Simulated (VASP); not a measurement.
Input:

```
CELL_PARAMETERS angstrom
      9.17585    -4.80660     0.00041
      9.17585     4.80660     0.00041
      6.65764     0.00000     7.93570
ATOMIC_POSITIONS crystal
  Al 0.42198 0.42584 0.42808
  Al 0.17600 0.17600 0.17600
  Al 0.07400 0.07400 0.07400
  Al 0.32400 0.32400 0.32400
  Al 0.42600 0.42600 0.92600
  Al 0.17600 0.17600 0.67600
  Al 0.07400 0.07400 0.57400
  Al 0.32300 0.32629 0.82542
  Al 0.42600 0.92600 0.42600
  Al 0.17600 0.67600 0.17600
  Al 0.07400 0.57400 0.07400
  Al 0.32400 0.82400 0.32400
  Al 0.42600 0.92600 0.92600
  Al 0.17276 0.67334 0.68024
  Al 0.07935 0.57028 0.57542
  Al 0.32400 0.82400 0.82400
  Al 0.92600 0.42600 0.42600
  Al 0.67600 0.17600 0.17600
  Al 0.57400 0.07400 0.07400
  Al 0.82400 0.32400 0.32400
  Al 0.92600 0.42600 0.92600
  Al 0.67600 0.17600 0.67600
  Al 0.57400 0.07400 0.57400
  Al 0.82400 0.32400 0.82400
  Al 0.92600 0.92600 0.42600
  Al 0.67600 0.67600 0.17600
  Al 0.57400 0.57400 0.07400
  Al 0.82400 0.82400 0.32400
  Al 0.92600 0.92600 0.92600
  Al 0.67600 0.67600 0.67600
  Al 0.57400 0.57400 0.57400
  Al 0.82400 0.82400 0.82400
  O  0.22200 0.02800 0.37500
  O  0.02800 0.37500 0.22200
  O  0.27800 0.47200 0.12500
  O  0.12500 0.27800 0.47200
  O  0.47200 0.12500 0.27800
  O  0.37500 0.22200 0.02800
  O  0.22200 0.02800 0.87500
  O  0.02850 0.37650 0.72526
  O  0.12576 0.27974 0.96636
  O  0.47155 0.12439 0.77655
  O  0.37979 0.21935 0.52480
  O  0.21444 0.52804 0.37999
  O  0.02800 0.87500 0.22200
  O  0.27800 0.97200 0.12500
  O  0.12020 0.77451 0.47784
  O  0.47816 0.62101 0.27506
  O  0.37500 0.72200 0.02800
  O  0.21727 0.52809 0.87904
  O  0.02800 0.87500 0.72200
  O  0.27800 0.97200 0.62500
  O  0.12500 0.77800 0.97200
  O  0.47200 0.62500 0.77800
  O  0.37658 0.72148 0.52315
  O  0.72200 0.02800 0.37500
  O  0.52800 0.37500 0.22200
  O  0.77800 0.47200 0.12500
  O  0.62521 0.28310 0.47218
  O  0.97200 0.12500 0.27800
  O  0.87500 0.22200 0.02800
  O  0.72200 0.02800 0.87500
  O  0.52310 0.37454 0.72636
  O  0.77800 0.47200 0.62500
  O  0.62500 0.27800 0.97200
  O  0.97200 0.12500 0.77800
  O  0.87500 0.22200 0.52800
  O  0.72200 0.52800 0.37500
  O  0.52800 0.87500 0.22200
  O  0.77800 0.97200 0.12500
  O  0.62500 0.77800 0.47200
  O  0.97200 0.62500 0.27800
  O  0.87500 0.72200 0.02800
  O  0.72200 0.52800 0.87500
  O  0.52800 0.87500 0.72200
  O  0.77800 0.97200 0.62500
  O  0.62500 0.77800 0.97200
  O  0.97200 0.62500 0.77800
  O  0.87500 0.72200 0.52800
  N  0.28004 0.46789 0.62971
```
Cell charge +1.

All values below come from PBE GGA, VASP's PBE PAW potentials (set 64) (plane waves; VASP). Numerical set-up: PREC = Normal, LREAL = Auto, ISYM = 0, NELECT = 382.0, EDIFF = 1E-5, 400 eV cut-off, 1×1×1 Γ-centred mesh, Gaussian smearing of 0.050 eV, potentials Al O N.

The cell is charged, with a uniform compensating background. The supercell is sampled at Γ alone, which is coarse: total energies, pressure and levels can be off, energies of defects by several tenths of an eV.

Problem. The ions are relaxed. Predict the relaxed structure.

Solution. 
```
CELL_PARAMETERS angstrom
      9.17585    -4.80660     0.00041
      9.17585     4.80660     0.00041
      6.65764     0.00000     7.93570
ATOMIC_POSITIONS crystal
  Al 0.43333 0.42205 0.41811
  Al 0.17497 0.17381 0.17942
  Al 0.07472 0.07385 0.07257
  Al 0.32224 0.32634 0.32213
  Al 0.42331 0.42751 0.92839
  Al 0.17850 0.17652 0.67503
  Al 0.07364 0.07416 0.57497
  Al 0.32773 0.31648 0.83223
  Al 0.42692 0.93342 0.42155
  Al 0.17575 0.67879 0.17321
  Al 0.07093 0.57395 0.07733
  Al 0.32184 0.82079 0.32553
  Al 0.42537 0.92508 0.92704
  Al 0.16210 0.67706 0.68873
  Al 0.07269 0.58769 0.56176
  Al 0.32467 0.82320 0.82355
  Al 0.92653 0.42506 0.42693
  Al 0.67661 0.17596 0.17622
  Al 0.57380 0.07308 0.07421
  Al 0.82464 0.32430 0.32346
  Al 0.92898 0.42789 0.92491
  Al 0.67758 0.17498 0.67498
  Al 0.57480 0.07208 0.57554
  Al 0.81632 0.32279 0.82889
  Al 0.92250 0.93094 0.42382
  Al 0.67582 0.67493 0.17796
  Al 0.57591 0.57483 0.07096
  Al 0.82286 0.82379 0.32345
  Al 0.92600 0.92685 0.92707
  Al 0.67551 0.67608 0.67550
  Al 0.57320 0.57126 0.57543
  Al 0.81883 0.82720 0.82665
  O  0.22331 0.02377 0.37881
  O  0.02832 0.37339 0.22436
  O  0.27701 0.47270 0.12527
  O  0.12588 0.27797 0.47297
  O  0.47114 0.12778 0.27720
  O  0.37433 0.21950 0.03168
  O  0.22283 0.02867 0.87361
  O  0.05068 0.38066 0.71419
  O  0.12550 0.27776 0.97415
  O  0.47382 0.12177 0.78007
  O  0.37758 0.21994 0.52639
  O  0.22204 0.53042 0.37056
  O  0.02695 0.87671 0.22022
  O  0.27769 0.97069 0.12619
  O  0.11957 0.78316 0.47068
  O  0.47197 0.62428 0.27629
  O  0.37634 0.72144 0.02611
  O  0.21936 0.52767 0.87991
  O  0.02574 0.87769 0.72437
  O  0.27988 0.96832 0.62400
  O  0.12455 0.77956 0.97171
  O  0.47174 0.62389 0.77751
  O  0.36909 0.69921 0.53628
  O  0.72079 0.02860 0.37466
  O  0.53027 0.37545 0.21877
  O  0.77912 0.47203 0.12425
  O  0.62793 0.27592 0.47041
  O  0.97135 0.12636 0.27720
  O  0.87700 0.22407 0.02316
  O  0.72110 0.02892 0.87582
  O  0.52990 0.37219 0.72400
  O  0.78136 0.46988 0.62644
  O  0.62197 0.27853 0.97331
  O  0.97282 0.12869 0.77819
  O  0.87569 0.22101 0.52947
  O  0.72110 0.52691 0.37683
  O  0.52568 0.87268 0.22730
  O  0.77660 0.97314 0.12524
  O  0.62098 0.77694 0.47230
  O  0.97015 0.62520 0.27878
  O  0.87304 0.72280 0.03021
  O  0.72599 0.52643 0.87159
  O  0.52866 0.87404 0.72104
  O  0.77805 0.97162 0.62526
  O  0.62337 0.77836 0.97320
  O  0.96672 0.63014 0.77967
  O  0.87214 0.72392 0.52609
  N  0.28495 0.46485 0.62519
```
Cell charge +1.

Problem. How much energy does the relaxation gain?

Solution. The energy (σ→0) changes by -9.6 meV/atom, in 20 ionic steps.

The cell is a supercell with a defect, built from Al2O3 (corundum): N_O, charge +1. The run is not spin-polarised, so no state with unpaired spins was tried.
